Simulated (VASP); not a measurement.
These are PBEsol GGA, VASP's PBE PAW potentials (set 64) (plane waves; VASP 6.6.1) values and carry that method's errors.

VASP ran on this input.

File POSCAR:
```
InAs
1
    0.0000000000     3.0457034167     3.0457034167
    3.0457034167     0.0000000000     3.0457034167
    3.0457034167     3.0457034167     0.0000000000
In As
1 1
Direct
  0.0000000000   0.0000000000   0.0000000000
  0.2500000000   0.2500000000   0.2500000000
```

KPOINTS:
```
k-points along high-symmetry lines
15
Line-mode
Reciprocal
  0.000000   0.000000   0.000000 ! GAMMA
 -0.500000  -0.500000   0.000000 ! X

 -0.500000  -0.500000   0.000000 ! X
 -0.375000  -0.375000   0.250000 ! U

 -0.375000  -0.000000   0.375000 ! K
  0.000000   0.000000   0.000000 ! GAMMA

  0.000000   0.000000   0.000000 ! GAMMA
 -0.000000  -0.000000   0.500000 ! L

 -0.000000  -0.000000   0.500000 ! L
 -0.500000  -0.250000   0.250000 ! W

 -0.500000  -0.250000   0.250000 ! W
 -0.500000  -0.500000   0.000000 ! X
```

INCAR:
```
# general
SYSTEM  = InAs
PREC    = Accurate
ENCUT   = 520   # plane-wave cut-off (eV)
LREAL   = F   # projection in real space or not
LASPH   = T
ICHARG  = 11

# electronic loop
EDIFF   = 1E-7   # SCF stop (eV)
NELM    = 100
ALGO    = Normal   # blocked Davidson
LMAXMIX = 4   # l cut-off of mixed one-centre charges

# smearing
ISMEAR  = 0
SIGMA   = 0.05   # width (eV)

# functional
GGA     = PS

# output
LWAVE   = F
LCHARG  = F
LORBIT  = 11   # lm-projected
```

POTCAR, in this order: In_d As (PBE.64 set). Program: vasp_std. Read from the step before: CHGCAR.

Output

File OUTCAR:
```
 ion  position               nearest neighbor table
   1  0.000  0.000  0.000-   2 2.64   2 2.64   2 2.64   2 2.64
   2  0.250  0.250  0.250-   1 2.64   1 2.64   1 2.64   1 2.64
  LATTYP: Found a face centered cubic cell.
 ALAT       =     6.0914068334
 Subroutine PRICEL returns:
 Original cell was already a primitive cell.
 Subroutine GETGRP returns: Found 24 space group operations
The static configuration has the point symmetry T_d .
The dynamic configuration has the point symmetry T_d .
 Subroutine INISYM returns: Found 24 space group operations
   k-points           NKPTS =     90   k-points in BZ     NKDIM =     90   number of bands    NBANDS=     13
   number of dos      NEDOS =    301   number of ions     NIONS =      2
   total plane-waves  NPLWV =  32768
   dimension x,y,z NGX =    32 NGY =   32 NGZ =   32
   dimension x,y,z NGXF=    64 NGYF=   64 NGZF=   64
   ions per type =               1   1
   PREC   = accura    normal or accurate (medium, high low for compatibility)
   ISTART =      0    job   : 0-new  1-cont  2-samecut
   ICHARG =     11    charge: 1-file 2-atom 10-const
   ISPIN  =      1    spin polarized calculation?
   LNONCOLLINEAR =      F non collinear calculations
   LSORBIT =      F    spin-orbit coupling
   INIWAV =      1    electr: 0-lowe 1-rand  2-diag
   ENCUT  =  520.0 eV  38.22 Ry    6.18 a.u.   8.01  8.01  8.01*2*pi/ulx,y,z
...
```

### OSZICAR
```
       N       E                     dE             d eps       ncg     rms          rms(c)
DAV:   1     0.113574246660E+03    0.11357E+03   -0.85444E+03  2340   0.150E+03
DAV:   2     0.146593618603E+01   -0.11211E+03   -0.10875E+03  2375   0.326E+02
DAV:   3    -0.699405416008E+01   -0.84600E+01   -0.82871E+01  3110   0.917E+01
DAV:   4    -0.722772801921E+01   -0.23367E+00   -0.23220E+00  2644   0.169E+01
DAV:   5    -0.723781110647E+01   -0.10083E-01   -0.10082E-01  3479   0.309E+00
DAV:   6    -0.723810302706E+01   -0.29192E-03   -0.29192E-03  2917   0.446E-01
DAV:   7    -0.723811125301E+01   -0.82260E-05   -0.82257E-05  3524   0.766E-02
DAV:   8    -0.723811137637E+01   -0.12337E-06   -0.12318E-06  2795   0.926E-03
DAV:   9    -0.723811137807E+01   -0.16985E-08   -0.17934E-08  2000   0.149E-03
   1 F= -.72381114E+01 E0= -.72365647E+01  d E =-.309343E-02
```

OUTCAR:
```
 val. band max:        4.1532662247   @ k =   0.0000   0.0000   0.0000

 cond. band min:       4.4211776861   @ k =   0.0000   0.0000   0.0357



 k-point     1 :       0.0000    0.0000    0.0000
  band No.  band energies     occupation
      1     -10.1345      2.00000
      2     -10.1345      2.00000
      3     -10.1345      2.00000
      4     -10.0155      2.00000
      5     -10.0155      2.00000
      6      -7.5966      2.00000
      7       3.7602      2.00000
      8       4.1533      1.45905
      9       4.1533      1.45905
     10       4.1533      1.45905
     11       8.0001      0.00000
     12       8.0001      0.00000
     13       8.0001      0.00000

 k-point     2 :      -0.0357   -0.0357    0.0000
  band No.  band energies     occupation
      1     -10.1373      2.00000
      2     -10.1336      2.00000
      3     -10.1336      2.00000
      4     -10.0158      2.00000
      5     -10.0152      2.00000
      6      -7.5793      2.00000
      7       3.3950      2.00000
      8       4.1021      1.96041
      9       4.1021      1.96041
     10       4.5192      0.00000
     11       7.9239      0.00000
     12       8.0698      0.00000
     13       8.0698      0.00000

 k-point     3 :      -0.0714   -0.0714    0.0000
  band No.  band energies     occupation
      1     -10.1452      2.00000
      2     -10.1309      2.00000
      3     -10.1309      2.00000
      4     -10.0168      2.00000
      5     -10.0144      2.00000
      6      -7.5276      2.00000
      7       2.8907      2.00000
      8       3.9602      2.00000
      9       3.9602      2.00000
     10       5.0230      0.00000
     11       7.7233      0.00000
     12       8.2674      0.00000
     13       8.2674      0.00000

 k-point     4 :      -0.1071   -0.1071    0.0000
  band No.  band energies     occupation
      1     -10.1577      2.00000
      2     -10.1265      2.00000
      3     -10.1265      2.00000
      4     -10.0186      2.00000
...
```

The density is held fixed in this step, so its total energy and stress have no physical meaning. Unless said otherwise, spin-orbit coupling is left out, though it shifts the bands of the heavy elements here.

The compound is InAs in the zinc blende structure. It was relaxed first.

The lines "val. band max" and "cond. band min" seem to show a gap, but there is none here: bands 8 to 10 are degenerate and partly filled at Γ, so filled and empty bands touch. The s-like conduction level has fallen below them (band 7). This inverted order is a failure of the functional, as real InAs is a semiconductor with a direct gap.
